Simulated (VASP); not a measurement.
Level of theory: PBE GGA with D4 dispersion, VASP's PBE PAW potentials (set 64) (plane waves; VASP 6.6.1).

VASP input:

INCAR:
```
! general
SYSTEM =ZrS2
PREC   =Accurate
ENCUT  =520
LREAL  =.FALSE.
LASPH  =.TRUE.

! electronic loop
EDIFF  =1E-7
NELM   =100
ALGO   =Normal
LMAXMIX=4

! smearing
ISMEAR =-5

! functional
GGA    =PE
IVDW   =13

! ions
ISIF   =2

! output
LWAVE  =.FALSE.
LCHARG =.TRUE.
LORBIT =11
NEDOS  =601

! other
LEFG   =.TRUE.
```

### KPOINTS
```
Automatic mesh
0
Gamma
8 8 5
0 0 0
```

### POSCAR
```
ZrS2
1
    1.8250682491    -3.1611109567     0.0000000000
    1.8250682491     3.1611109567    -0.0000000000
   -0.0000000000    -0.0000000000     5.8178535249
Zr S
1 2
Direct
  0.0000000000   1.0000000000   0.0000000000
  0.3333330000   0.6666670000   0.2500781652
  0.6666670000   0.3333330000   0.7499218348
```

POTCAR, in this order: Zr_sv S (PBE.64 set). Program: vasp_std.

Output of the run:

OUTCAR:
```
 ion  position               nearest neighbor table
   1  0.000  0.000  0.000-   2 2.56   3 2.56   3 2.56   2 2.56   3 2.56   2 2.56
   2  0.333  0.667  0.250-   1 2.56   1 2.56   1 2.56
   3  0.667  0.333  0.750-   1 2.56   1 2.56   1 2.56
  LATTYP: Found a hexagonal cell.
 ALAT       =     3.6501365172
 C/A-ratio  =     1.5938728586
 Subroutine PRICEL returns:
 Original cell was already a primitive cell.
 Subroutine GETGRP returns: Found 12 space group operations
The static configuration has the point symmetry D_3d.
The dynamic configuration has the point symmetry D_3d.
 Subroutine INISYM returns: Found 12 space group operations
 Subroutine IBZKPT returns following result:
 Found     40 irreducible k-points:

 Following reciprocal coordinates:
            Coordinates               Weight
  0.000000  0.000000  0.000000      1.000000
  0.125000  0.000000  0.000000      6.000000
  0.250000  0.000000  0.000000      6.000000
  0.375000  0.000000  0.000000      6.000000
  0.500000  0.000000  0.000000      3.000000
  0.125000  0.125000  0.000000      6.000000
  0.250000  0.125000  0.000000     12.000000
  0.375000  0.125000  0.000000     12.000000
  0.250000  0.250000  0.000000      6.000000
  0.375000  0.250000  0.000000      6.000000
  0.000000  0.000000  0.200000      2.000000
  0.125000  0.000000  0.200000      6.000000
  0.000000  0.125000  0.200000      6.000000
  0.250000  0.000000  0.200000      6.000000
  0.000000  0.250000  0.200000      6.000000
  0.375000  0.000000  0.200000      6.000000
  0.000000  0.375000  0.200000      6.000000
  0.500000  0.000000  0.200000      6.000000
  0.125000  0.125000  0.200000     12.000000
  0.250000  0.125000  0.200000     12.000000
 -0.125000  0.375000  0.200000     12.000000
  0.375000  0.125000  0.200000     12.000000
 -0.125000  0.500000  0.200000     12.000000
  0.250000  0.250000  0.200000     12.000000
  0.375000  0.250000  0.200000     12.000000
  0.000000  0.000000  0.400000      2.000000
  0.125000  0.000000  0.400000      6.000000
  0.000000  0.125000  0.400000      6.000000
  0.250000  0.000000  0.400000      6.000000
  0.000000  0.250000  0.400000      6.000000
  0.375000  0.000000  0.400000      6.000000
  0.000000  0.375000  0.400000      6.000000
  0.500000  0.000000  0.400000      6.000000
  0.125000  0.125000  0.400000     12.000000
  0.250000  0.125000  0.400000     12.000000
 -0.125000  0.375000  0.400000     12.000000
  0.375000  0.125000  0.400000     12.000000
 -0.125000  0.500000  0.400000     12.000000
  0.250000  0.250000  0.400000     12.000000
  0.375000  0.250000  0.400000     12.000000
   k-points           NKPTS =     40   k-points in BZ     NKDIM =     40   number of bands    NBANDS=     16
   number of dos      NEDOS =    601   number of ions     NIONS =      3
   total plane-waves  NPLWV =  37632
   dimension x,y,z NGX =    28 NGY =   28 NGZ =   48
   dimension x,y,z NGXF=    56 NGYF=   56 NGZF=   96
   ions per type =               1   2
   PREC   = accura    normal or accurate (medium, high low for compatibility)
   ISTART =      0    job   : 0-new  1-cont  2-samecut
   ICHARG =      2    charge: 1-file 2-atom 10-const
   ISPIN  =      1    spin polarized calculation?
   LNONCOLLINEAR =      F non collinear calculations
   LSORBIT =      F    spin-orbit coupling
   INIWAV =      1    electr: 0-lowe 1-rand  2-diag
   ENCUT  =  520.0 eV  38.22 Ry    6.18 a.u.   6.79  6.79 10.82*2*pi/ulx,y,z
   NELM   =    100;   NELMIN=  2; NELMDL= -5     # of ELM steps
   EDIFF  = 0.1E-06   stopping-criterion for ELM
   LREAL  =      F    real-space projection
...
```

### OSZICAR
```
       N       E                     dE             d eps       ncg     rms          rms(c)
DAV:   1     0.175387048896E+03    0.17539E+03   -0.12185E+04  1280   0.139E+03
DAV:   2    -0.136047798443E+02   -0.18899E+03   -0.18717E+03  1688   0.314E+02
DAV:   3    -0.233012142419E+02   -0.96964E+01   -0.96828E+01  2312   0.672E+01
DAV:   4    -0.234680313130E+02   -0.16682E+00   -0.16679E+00  1760   0.824E+00
DAV:   5    -0.234730028582E+02   -0.49715E-02   -0.49714E-02  2088   0.107E+00    0.169E+01
DAV:   6    -0.214423305537E+02    0.20307E+01   -0.85989E+00  1480   0.164E+01    0.847E+00
DAV:   7    -0.213861032300E+02    0.56227E-01   -0.64935E-01  2048   0.487E+00    0.384E+00
DAV:   8    -0.213910853275E+02   -0.49821E-02   -0.80671E-02  1824   0.198E+00    0.755E-01
DAV:   9    -0.213918693387E+02   -0.78401E-03   -0.10608E-02  1752   0.732E-01    0.442E-01
DAV:  10    -0.213921508147E+02   -0.28148E-03   -0.17407E-03  1864   0.314E-01    0.161E-01
DAV:  11    -0.213921247842E+02    0.26030E-04   -0.16035E-04  1816   0.852E-02    0.518E-02
DAV:  12    -0.213921536461E+02   -0.28862E-04   -0.64237E-05  1608   0.554E-02    0.273E-02
DAV:  13    -0.213921528244E+02    0.82168E-06   -0.24000E-06  1848   0.913E-03    0.149E-02
DAV:  14    -0.213921532154E+02   -0.39099E-06   -0.20207E-06  1800   0.883E-03    0.959E-04
DAV:  15    -0.213921533028E+02   -0.87435E-07   -0.14094E-07  1336   0.242E-03
   1 F= -.22229870E+02 E0= -.22229870E+02  d E =0.000000E+00
```

**OUTCAR**
```
------------------------ aborting loop because EDIFF is reached ----------------------------------------
  Edisp (eV):   -0.83772
  FORCE on cell =-STRESS in cart. coord.  units (eV):
  Direction    XX          YY          ZZ          XY          YZ          ZX
  --------------------------------------------------------------------------------------
  Total      -0.04146    -0.04146     0.00687    -0.00000     0.00000     0.00000
  in kB      -0.98953    -0.98953     0.16390    -0.00000     0.00000     0.00000
  external pressure =       -0.61 kB  Pullay stress =        0.00 kB
  volume of cell :       67.13
      direct lattice vectors                 reciprocal lattice vectors
     1.825068249 -3.161110957  0.000000000     0.273962357 -0.158172240  0.000000000
     1.825068249  3.161110957  0.000000000     0.273962357  0.158172240  0.000000000
     0.000000000  0.000000000  5.817853525     0.000000000  0.000000000  0.171884699
 POSITION                                       TOTAL-FORCE (eV/Angst)
 -----------------------------------------------------------------------------------
      0.00000      0.00000      0.00000         0.000000      0.000000      0.000000
      1.82507      1.05371      1.45492        -0.000000     -0.000000      0.006740
      1.82507     -1.05371      4.36294        -0.000000     -0.000000     -0.006740
 -----------------------------------------------------------------------------------
    total drift:                               -0.000000      0.000000      0.000000
  FREE ENERGIE OF THE ION-ELECTRON SYSTEM (eV)
  ---------------------------------------------------
  free  energy   TOTEN  =       -22.2298703753 eV

  energy  without entropy=      -22.2298703753  energy(sigma->0) =      -22.22987038

 total charge

# of ion       s       p       d       tot
------------------------------------------
    1        2.173   6.024   1.448   9.645
    2        1.346   2.415   0.000   3.760
    3        1.346   2.415   0.000   3.760
--------------------------------------------------
tot          4.864  10.854   1.448  17.166

 Electric field gradients after diagonalization (V/A^2)
 (convention: |V_zz| > |V_xx| > |V_yy|)
----------------------------------------------------------------------
 ion       V_xx      V_yy      V_zz     asymmetry (V_yy - V_xx)/ V_zz
----------------------------------------------------------------------
   1       6.083     6.082   -12.165       0.000
   2      -0.567    -0.566     1.133       0.001
   3      -0.567    -0.566     1.133       0.001
```
(Selected blocks of OUTCAR.)

The compound is ZrS2 in the 1T layered structure. It was relaxed first.
